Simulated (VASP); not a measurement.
These are PBE GGA, VASP's PBE PAW potentials (set 64) (plane waves; VASP 6.6.1) values and carry that method's errors.

VASP ran on this input.

### POSCAR
```
ZnTe
1
    0.0000000000     3.0846430000     3.0846430000
    3.0846430000     0.0000000000     3.0846430000
    3.0846430000     3.0846430000     0.0000000000
Zn Te
1 1
Direct
  0.5000000000   0.5000000000   0.5000000000
  0.2500000000   0.2500000000   0.2500000000
```

### INCAR
```
# general
SYSTEM =ZnTe
PREC   =Accurate
ENCUT  =180
LREAL  =F
LASPH  =T

# electronic loop
EDIFF  =1E-6
NELM   =100
ALGO   =Normal
LMAXMIX=4

# smearing
ISMEAR =0
SIGMA  =0.01

# functional
GGA    =PE

# ions
IBRION =2
NSW    =50
ISIF   =3
EDIFFG =-0.01

# output
LWAVE  =F
LCHARG =F
```

File KPOINTS:
```
Automatic
0
Gamma
  9 9 9
```

POTCAR, in this order: Zn Te (PBE.64 set). Program: vasp_std.

Output

File OSZICAR:
```
       N       E                     dE             d eps       ncg     rms          rms(c)
DAV:   1     0.389425003233E+02    0.38943E+02   -0.47701E+03   942   0.579E+02
DAV:   2    -0.336067203157E+01   -0.42303E+02   -0.41645E+02  1100   0.146E+02
DAV:   3    -0.448197707811E+01   -0.11213E+01   -0.11203E+01  1005   0.250E+01
DAV:   4    -0.449267804841E+01   -0.10701E-01   -0.10701E-01  1090   0.217E+00
DAV:   5    -0.449289992401E+01   -0.22188E-03   -0.22188E-03  1010   0.249E-01    0.601E+00
DAV:   6    -0.380728246060E+01    0.68562E+00   -0.31299E+00  1025   0.371E+01    0.294E+00
DAV:   7    -0.383514832303E+01   -0.27866E-01   -0.26029E-01   955   0.325E+00    0.179E+00
DAV:   8    -0.383880733058E+01   -0.36590E-02   -0.97687E-03  1000   0.125E+00    0.738E-01
DAV:   9    -0.383993658318E+01   -0.11293E-02   -0.24909E-03   965   0.566E-01    0.928E-02
DAV:  10    -0.383996711339E+01   -0.30530E-04   -0.15915E-04  1050   0.889E-02    0.415E-02
DAV:  11    -0.384002425662E+01   -0.57143E-04   -0.54193E-05   945   0.478E-02    0.996E-03
DAV:  12    -0.384002806312E+01   -0.38065E-05   -0.44996E-06  1085   0.145E-02    0.499E-03
DAV:  13    -0.384002845043E+01   -0.38731E-06   -0.12554E-06   897   0.652E-03
   1 F= -.38400285E+01 E0= -.38400285E+01  d E =-.384003E+01
       N       E                     dE             d eps       ncg     rms          rms(c)
```

OUTCAR:
```
------------------------ aborting loop because EDIFF is reached ----------------------------------------
  FORCE on cell =-STRESS in cart. coord.  units (eV):
  Direction    XX          YY          ZZ          XY          YZ          ZX
  --------------------------------------------------------------------------------------
  Total      -18.0696286    -18.0696286    -18.0696286      0.0000000      0.0000000      0.0000000
  in kB     -493.1909386   -493.1909386   -493.1909386      0.0000000      0.0000000      0.0000000
  external PRESSURE =    -493.1909386 kB  Pullay stress =       0.0000000 kB
  volume of cell :       58.70
      direct lattice vectors                 reciprocal lattice vectors
     0.000000000  3.084643000  3.084643000    -0.162093312  0.162093312  0.162093312
     3.084643000  0.000000000  3.084643000     0.162093312 -0.162093312  0.162093312
     3.084643000  3.084643000  0.000000000     0.162093312  0.162093312 -0.162093312
 POSITION                                       TOTAL-FORCE (eV/Angst)
 -----------------------------------------------------------------------------------
      3.08464      3.08464      3.08464         0.000000      0.000000      0.000000
      1.54232      1.54232      1.54232        -0.000000     -0.000000     -0.000000
 -----------------------------------------------------------------------------------
    total drift:                                0.000021      0.000021      0.000018
  FREE ENERGIE OF THE ION-ELECTRON SYSTEM (eV)
  ---------------------------------------------------
  free  energy   TOTEN  =        -3.8400284504 eV

  energy  without entropy=       -3.8400284504  energy(sigma->0) =       -3.84002845
```
(Selected blocks of OUTCAR.)

**stdout**
```
...
 POSCAR, INCAR and KPOINTS ok, starting setup
 WAVECAR not read
 entering main loop
       N       E                     dE             d eps       ncg     rms          rms(c)
DAV:   1     0.389425003233E+02    0.38943E+02   -0.47701E+03   942   0.579E+02
DAV:   2    -0.336067203157E+01   -0.42303E+02   -0.41645E+02  1100   0.146E+02
DAV:   3    -0.448197707811E+01   -0.11213E+01   -0.11203E+01  1005   0.250E+01
DAV:   4    -0.449267804841E+01   -0.10701E-01   -0.10701E-01  1090   0.217E+00
DAV:   5    -0.449289992401E+01   -0.22188E-03   -0.22188E-03  1010   0.249E-01    0.601E+00
DAV:   6    -0.380728246060E+01    0.68562E+00   -0.31299E+00  1025   0.371E+01    0.294E+00
DAV:   7    -0.383514832303E+01   -0.27866E-01   -0.26029E-01   955   0.325E+00    0.179E+00
DAV:   8    -0.383880733058E+01   -0.36590E-02   -0.97687E-03  1000   0.125E+00    0.738E-01
DAV:   9    -0.383993658318E+01   -0.11293E-02   -0.24909E-03   965   0.566E-01    0.928E-02
DAV:  10    -0.383996711339E+01   -0.30530E-04   -0.15915E-04  1050   0.889E-02    0.415E-02
DAV:  11    -0.384002425662E+01   -0.57143E-04   -0.54193E-05   945   0.478E-02    0.996E-03
DAV:  12    -0.384002806312E+01   -0.38065E-05   -0.44996E-06  1085   0.145E-02    0.499E-03
DAV:  13    -0.384002845043E+01   -0.38731E-06   -0.12554E-06   897   0.652E-03
   1 F= -.38400285E+01 E0= -.38400285E+01  d E =-.384003E+01
 curvature:   0.00 expect dE= 0.000E+00 dE for cont linesearch  0.000E+00
 trial: gam= 0.00000 g(F)=  0.663E-43 g(S)=  0.236E+02 ort = 0.000E+00 (trialstep = 0.100E+01)
 search vector abs. value=  0.236E+02
 bond charge predicted
       N       E                     dE             d eps       ncg     rms          rms(c)

 -----------------------------------------------------------------------------
|                                                                             |
|     EEEEEEE  RRRRRR   RRRRRR   OOOOOOO  RRRRRR      ###     ###     ###     |
|     E        R     R  R     R  O     O  R     R     ###     ###     ###     |
|     E        R     R  R     R  O     O  R     R     ###     ###     ###     |
|     EEEEE    RRRRRR   RRRRRR   O     O  RRRRRR       #       #       #      |
|     E        R   R    R   R    O     O  R   R                               |
|     E        R    R   R    R   O     O  R    R      ###     ###     ###     |
|     EEEEEEE  R     R  R     R  OOOOOOO  R     R     ###     ###     ###     |
|                                                                             |
|     ERROR FEXCP: supplied Exchange-correletion table                        |
|      is too small, maximal index : 4169                                     |
|                                                                             |
|       ---->  I REFUSE TO CONTINUE WITH THIS SICK JOB ... BYE!!! <----       |
|                                                                             |
 -----------------------------------------------------------------------------
```

VASP stops with an error: ERROR FEXCP: supplied Exchange-correletion table is too small, maximal index : 4169 ----> I REFUSE TO CONTINUE WITH THIS SICK JOB ... BYE!!! <----

The run did not end as a converged relaxation. At this cut-off the stress carries a Pulay error, which pulls relaxed volumes low.

The structure comes from a computed database's ZnTe entry; how it stands against other phases isn't given here. The cell was not relaxed at this level. The run is one of a series of settings (EDIFFG = -0.01, ENCUT = 180, IBRION = 2, ISIF = 3, NSW = 50 against the base run), some of them coarse on purpose.
